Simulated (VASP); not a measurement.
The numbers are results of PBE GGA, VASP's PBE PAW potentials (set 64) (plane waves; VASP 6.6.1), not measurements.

Input for VASP

File KPOINTS:
```
Automatic mesh
0
Gamma
15 15 15
0 0 0
```

### INCAR
```
LCHARG  =  .FALSE.
ISIF  =  2   ! forces and stress, cell fixed
LASPH  =  .TRUE.
LMAXMIX  =  4
NSW  =  30   ! most ionic steps
ISMEAR  =  1   ! Methfessel-Paxton
PREC  =  Accurate
ENCUT  =  400   ! plane-wave cut-off (eV)
LWAVE  =  .FALSE.
NELM  =  100
GGA  =  PE   ! PBE
LREAL  =  .FALSE.
EDIFFG  =  -0.001
SIGMA  =  0.1   ! width (eV)
SYSTEM  =  Rh
ALGO  =  Normal   ! blocked Davidson
IBRION  =  1   ! quasi-Newton
EDIFF  =  1E-8   ! SCF stop (eV)
```

POSCAR:
```
Rh
1.0
  0.0000000000   1.8987120830   1.8987120830
  1.8987120830   0.0000000000   1.8987120830
  1.8987120830   1.8987120830   0.0000000000
Rh
1
Cartesian
  0.0000000000   0.0000000000   0.0000000000
```

POTCAR, in this order: Rh_pv (PBE.64 set). Program: vasp_std.

The resulting files:

OSZICAR:
```
       N       E                     dE             d eps       ncg     rms          rms(c)
DAV:   1     0.965024696360E+02    0.96502E+02   -0.82515E+03  2659   0.121E+03
DAV:   2    -0.650207878546E+01   -0.10300E+03   -0.98905E+02  2721   0.347E+02
DAV:   3    -0.774382487778E+01   -0.12417E+01   -0.12370E+01  3012   0.434E+01
DAV:   4    -0.775106724405E+01   -0.72424E-02   -0.72415E-02  2941   0.341E+00
DAV:   5    -0.775117896741E+01   -0.11172E-03   -0.11172E-03  2984   0.389E-01    0.103E+01
DAV:   6    -0.727089793899E+01    0.48028E+00   -0.11013E+00  2739   0.157E+01    0.361E+00
DAV:   7    -0.725277049283E+01    0.18127E-01   -0.22236E-02  2982   0.194E+00    0.171E+00
DAV:   8    -0.724900423267E+01    0.37663E-02   -0.32197E-03  2727   0.897E-01    0.183E-01
DAV:   9    -0.724889895779E+01    0.10527E-03   -0.64322E-05  3057   0.126E-01    0.184E-02
DAV:  10    -0.724890304449E+01   -0.40867E-05   -0.29010E-06  2844   0.247E-02    0.208E-03
DAV:  11    -0.724890309291E+01   -0.48421E-07   -0.18618E-07  3009   0.610E-03    0.108E-03
DAV:  12    -0.724890290669E+01    0.18622E-06   -0.91810E-09  1770   0.165E-03    0.129E-04
DAV:  13    -0.724890290383E+01    0.28517E-08   -0.29727E-10  1500   0.236E-04
   1 F= -.72489029E+01 E0= -.72488865E+01  d E =-.724890E+01
```

### OUTCAR
```
------------------------ aborting loop because EDIFF is reached ----------------------------------------
  FORCE on cell =-STRESS in cart. coord.  units (eV):
  Direction    XX          YY          ZZ          XY          YZ          ZX
  --------------------------------------------------------------------------------------
  Total        0.4850953      0.4850953      0.4850953     -0.0000000      0.0000000      0.0000000
  in kB       56.7714943     56.7714943     56.7714943     -0.0000000      0.0000000      0.0000000
  external PRESSURE =      56.7714943 kB  Pullay stress =       0.0000000 kB
  volume of cell :       13.69
      direct lattice vectors                 reciprocal lattice vectors
     0.000000000  1.898712083  1.898712083    -0.263336398  0.263336398  0.263336398
     1.898712083  0.000000000  1.898712083     0.263336398 -0.263336398  0.263336398
     1.898712083  1.898712083  0.000000000     0.263336398  0.263336398 -0.263336398
 POSITION                                       TOTAL-FORCE (eV/Angst)
 -----------------------------------------------------------------------------------
      0.00000      0.00000      0.00000         0.000000      0.000000      0.000000
 -----------------------------------------------------------------------------------
    total drift:                                0.000000     -0.000000      0.000000
  FREE ENERGIE OF THE ION-ELECTRON SYSTEM (eV)
  ---------------------------------------------------
  free  energy   TOTEN  =        -7.2489029038 eV

  energy  without entropy=       -7.2488535424  energy(sigma->0) =       -7.24888645

 reached required accuracy - stopping structural energy minimisation
```
(Selected blocks of OUTCAR.)

The compound is Rh in the fcc structure. This cell is one point of a volume scan, at 0.98 of the reference volume. The start is the result of an earlier pass.
